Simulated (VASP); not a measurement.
# BBr2 (I4/mmm) in VASP: reference runs

Aim: a first look at BBr2 with PBE, on the cell as given.

Everything below comes from runs of VASP 6.6.1. Logs are shortened: lines on timing, memory, paths and dates and some standing lists are left out, and cuts for length are marked.

### Step 1. The structure

Symmetry: I4/mmm, No. 139, tetragonal system. Conventional cell: a = 4.683 Å, b = 4.683 Å, c = 5.919 Å, α = 90.00°, β = 90.00°, γ = 90.00°. B (site symmetry 4/mmm) is surrounded by 8 Br at 2.77 Å. Around Br (site symmetry -4m2) lie 4 B at 2.77 Å and 2 Br at 2.96 Å.

The cell was built by a generator and needn't be a form met in nature.

### Step 2. Single point, PBE

INCAR reads:

```
SYSTEM = BBr2
PREC = Accurate
ENCUT = 520
EDIFF = 1E-7
ISMEAR = -1
SIGMA = 0.05
LREAL = .FALSE.
LASPH = .TRUE.
NELM = 80
ALGO = Normal
ISIF = 2
LWAVE = .FALSE.
LCHARG = .FALSE.
GGA = PE
NBANDS = 16
```

KPOINTS reads:

```
regular mesh
0
G
  8 8 8
  0 0 0
```

POSCAR reads:

```
BBr2
1.0
   -2.3414526100      2.3414526100      2.9594097800
    2.3414526100     -2.3414526100      2.9594097800
    2.3414526100      2.3414526100     -2.9594097800
B Br
1 2
Direct
    0.0000000000      0.0000000000      0.0000000000
    0.7500000000      0.2500000000      0.5000000000
    0.2500000000      0.7500000000      0.5000000000
```

Potentials or basis: VASP PAW PBE potentials, release 64 (B, Br).

Run with:

```
$ cat potpaw_PBE.64/B/POTCAR potpaw_PBE.64/Br/POTCAR > POTCAR
$ mpirun -np 1 vasp_std > vasp.out
```

OUTCAR:

```text
SYSTEM = BBr2
   PREC = Accurate
   ENCUT = 520
   EDIFF = 1E-7
   ISMEAR = -1
   LREAL = .FALSE.
   LASPH = .TRUE.
   NELM = 80
   ISIF = 2
   GGA = PE

 ion  position               nearest neighbor table
   1  0.000  0.000  0.000-
   2  0.750  0.250  0.500-
   3  0.250  0.750  0.500-

  LATTYP: Found a body centered tetragonal cell.
 ALAT       =     4.6829052200
 C/A-ratio  =     1.2639204259

  Lattice vectors:

 A1 = (  -2.3414526100,   2.3414526100,   2.9594097800)
 A2 = (   2.3414526100,  -2.3414526100,   2.9594097800)
 A3 = (   2.3414526100,   2.3414526100,  -2.9594097800)

Analysis of symmetry for initial positions (statically):
=====================================================================
 Subroutine PRICEL returns:
 Original cell was already a primitive cell.

 Routine SETGRP: Setting up the symmetry group for a
 body centered tetragonal supercell.

 Subroutine GETGRP returns: Found 16 space group operations
 (whereof 16 operations were pure point group operations)
 out of a pool of 16 trial point group operations.

The static configuration has the point symmetry D_4h.

Analysis of symmetry for dynamics (positions and initial velocities):
=====================================================================
 Subroutine PRICEL returns:
 Original cell was already a primitive cell.

 Routine SETGRP: Setting up the symmetry group for a
 body centered tetragonal supercell.

 Subroutine GETGRP returns: Found 16 space group operations
 (whereof 16 operations were pure point group operations)
 out of a pool of 16 trial point group operations.

The dynamic configuration has the point symmetry D_4h.

 Subroutine INISYM returns: Found 16 space group operations
 (whereof 16 operations are pure point group operations),
 and found     1 'primitive' translations

----------------------------------------------------------------------------------------

                                     Primitive cell

  volume of cell :      64.8987

  direct lattice vectors                    reciprocal lattice vectors
    -2.341452610  2.341452610  2.959409780     0.000000000  0.213542652  0.168952608
     2.341452610 -2.341452610  2.959409780     0.213542652  0.000000000  0.168952608
     2.341452610  2.341452610 -2.959409780     0.213542652  0.213542652  0.000000000

  length of vectors
[... 83 lines left out ...]
   NELM   =     80;   NELMIN=  2; NELMDL= -5     # of ELM steps
   EDIFF  = 0.1E-06   stopping-criterion for ELM
   LREAL  =      F    real-space projection
   EDIFFG = 0.1E-05   stopping-criterion for IOM
   NSW    =      0    number of steps for IOM
   IBRION =     -1    ionic relax: 0-MD 1-quasi-New 2-CG
   NFREE  =      0    steps in history (QN), initial steepest desc. (CG)
   ISIF   =      2    stress and relaxation
   ISYM   =      2    0-nonsym 1-usesym 2-fastsym
   POTIM  = 0.5000    time-step for ionic-motion
   TEBEG  =    0.0;   TEEND  =   0.0 temperature during run
   PSTRESS=    0.0 pullay stress
   NELECT =      17.0000    total number of electrons
   NUPDOWN=      -1.0000    fix difference up-down
   EMIN   =  10.00;   EMAX   =-10.00  energy-range for DOS
   EFERMI =   0.00;   METHOD = LEGACY
   ISMEAR =    -1;   SIGMA  =   0.05  broadening in eV -4-tet -1-fermi 0-gaus
   EFERMI_NEDOS =   21; number of points for ismear=-14 and -15
   IALGO  =     38    algorithm
   IMIX   =      4    mixing-type and parameters
     AMIX     =   0.40;   BMIX     =  1.00
     AMIX_MAG =   1.60;   BMIX_MAG =  1.00
  volume/ion in A,a.u.               =      21.63       145.99
  Fermi-wavevector in a.u.,A,eV,Ry     =   1.047480  1.979451 14.928516  1.097215
  Thomas-Fermi vector in A             =   2.182362
   LORBIT       =      0    0 simple, 1 ext, 2 COOP (PROOUT), +10 PAW based schemes
   GGA     = PE    functional components
   LHFCALC =     F    Hartree Fock is set to
   AEXX    =    0.0000 exact exchange contribution
   IVDW    =     0    specifies the selected vdW correction
   LEPSILON=     F    determine dielectric tensor
   LRPA    =     F    only Hartree local field effects (RPA)
 non-spin polarized calculation
  energy-cutoff  :      520.00
  volume of cell :       64.90
 maximum number of plane-waves:      1780
 NGX is ok and might be reduce to    36
   NGX = 17   NGY = 17   NGZ = 17

 number of electron      17.0000000 magnetization

 Free energy of the ion-electron system (eV)
  ---------------------------------------------------
  ext. energy  EPLUGINS =         0.00000000
  ---------------------------------------------------
  free energy    TOTEN  =        -5.93380935 eV

  energy without entropy =       -5.91546404  energy(sigma->0) =       -5.92463670

 E-fermi :   2.4190     XC(G=0):  -9.2911

 val. band max:        2.4088863667   @ k =   0.2500   0.2500   0.1250
 cond. band min:       2.4292359374   @ k =   0.2500   0.1250   0.1250
 fundamental gap:      0.0203495706
 Fermi energy:         2.4190021394

 k-point     1 :       0.0000    0.0000    0.0000
  band No.  band energies     occupation
      1     -13.5891      2.00000
      2     -11.0617      2.00000
      3      -1.9147      2.00000
      4      -0.9575      2.00000
      5      -0.5896      2.00000
      6      -0.5896      2.00000
[... 433 lines left out ...]
      3      -4.0377      2.00000
      4      -1.9868      2.00000
      5      -0.7473      2.00000
      6      -0.6604      2.00000
[... 8 lines left out ...]
     15      12.9923      0.00000
     16      13.1566      0.00000

 [... further k-points ...]

------------------------ aborting loop because EDIFF is reached ----------------------------------------

  FORCE on cell =-STRESS in cart. coord.  units (eV):
  Direction    XX          YY          ZZ          XY          YZ          ZX
  --------------------------------------------------------------------------------------
  -------------------------------------------------------------------------------------
  Total        1.8886380      1.8886380      0.4784627      0.0000000      0.0000000      0.0000000
  in kB       46.6254971     46.6254971     11.8119839      0.0000000      0.0000000      0.0000000
  external PRESSURE =      35.0209927 kB  Pullay stress =       0.0000000 kB

 VOLUME and BASIS-vectors are now :
 -----------------------------------------------------------------------------
  energy-cutoff  :      520.00
  volume of cell :       64.90
      direct lattice vectors                 reciprocal lattice vectors
    -2.341452610  2.341452610  2.959409780     0.000000000  0.213542652  0.168952608
     2.341452610 -2.341452610  2.959409780     0.213542652  0.000000000  0.168952608
     2.341452610  2.341452610 -2.959409780     0.213542652  0.213542652  0.000000000

 POSITION                                       TOTAL-FORCE (eV/Angst)
 -----------------------------------------------------------------------------------
      0.00000      0.00000      0.00000         0.000000      0.000000      0.000000
      0.00000      2.34145      1.47970        -0.000000      0.000000     -0.000000
      2.34145      0.00000      1.47970         0.000000     -0.000000      0.000000
 -----------------------------------------------------------------------------------
    total drift:                               -0.000000     -0.000000     -0.000000

  FREE ENERGIE OF THE ION-ELECTRON SYSTEM (eV)
  ---------------------------------------------------
  free  energy   TOTEN  =        -5.9338093495 eV

  energy  without entropy=       -5.9154640447  energy(sigma->0) =       -5.92463670
```

OSZICAR:

```text
N       E                     dE             d eps       ncg     rms          rms(c)
DAV:   1     0.799348044041E+02    0.79935E+02   -0.69514E+03  1888   0.893E+02
DAV:   2    -0.103499465831E+01   -0.80970E+02   -0.74162E+02  2536   0.156E+02
DAV:   3    -0.595034513277E+01   -0.49154E+01   -0.48794E+01  2392   0.425E+01
DAV:   4    -0.598405919354E+01   -0.33714E-01   -0.33711E-01  2440   0.409E+00
DAV:   5    -0.598432028296E+01   -0.26109E-03   -0.26107E-03  2480   0.359E-01    0.833E+00
DAV:   6    -0.593678260375E+01    0.47538E-01   -0.49203E-02  2072   0.147E+00    0.496E+00
DAV:   7    -0.593307320022E+01    0.37094E-02   -0.25256E-02  2560   0.929E-01    0.118E+00
DAV:   8    -0.593377033755E+01   -0.69714E-03   -0.14325E-03  2216   0.233E-01    0.956E-02
DAV:   9    -0.593377339459E+01   -0.30570E-05   -0.33960E-04  2088   0.106E-01    0.167E-02
DAV:  10    -0.593379643148E+01   -0.23037E-04   -0.26690E-05  2328   0.326E-02    0.794E-03
DAV:  11    -0.593380911411E+01   -0.12683E-04   -0.14230E-05  1992   0.219E-02    0.225E-03
DAV:  12    -0.593380930208E+01   -0.18797E-06   -0.67533E-07  2544   0.527E-03    0.156E-03
DAV:  13    -0.593380934953E+01   -0.47451E-07   -0.17216E-07  1952   0.252E-03
   1 F= -.59338093E+01 E0= -.59246367E+01  d E =-.183453E-01
```

Wall time 26 s (1 thread of Intel Xeon 6975P-C (Granite Rapids), shared host); peak memory 0.22 GiB.

Results:

```yaml
Free_energy: -5.9338 eV
Pressure: 3.5 GPa
Band_gap_on_the_k_mesh: none (metal or under the smearing width)
```

Stress tensor (GPa, compression positive):
```
4.66 0.00 0.00
0.00 4.66 0.00
0.00 0.00 1.18
```

Caveat: an odd number of electrons without spin polarisation forces a metal; a magnetic or distorted state may lie lower.
